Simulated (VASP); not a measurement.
Input:

```
SrS
1.0
    0.00000     3.01000     3.01000
    3.01000     0.00000     3.01000
    3.01000     3.01000     0.00000
Sr S
1 1
Direct
  0.00000   0.00000   0.00000
  0.50000   0.50000   0.50000
```

Level of theory: PBE GGA, VASP's PBE PAW potentials (set 64) (plane waves; VASP 6.6.1). Numerical set-up: EDIFF = 1E-4, 400 eV cut-off, 7×7×7 Γ-centred mesh, Gaussian smearing of 0.050 eV, potentials Sr_sv S.

**Question.** Predict the energy per atom (σ→0), pressure.

**Answer.** 
```yaml
energy per atom (σ→0): -5.028 eV/atom
pressure: 1.10 GPa
```

The compound is SrS in the rock salt structure. The cell was not relaxed at this level. The run is one of a series of settings (EDIFF = 1E-4 against the base run), some of them coarse on purpose.
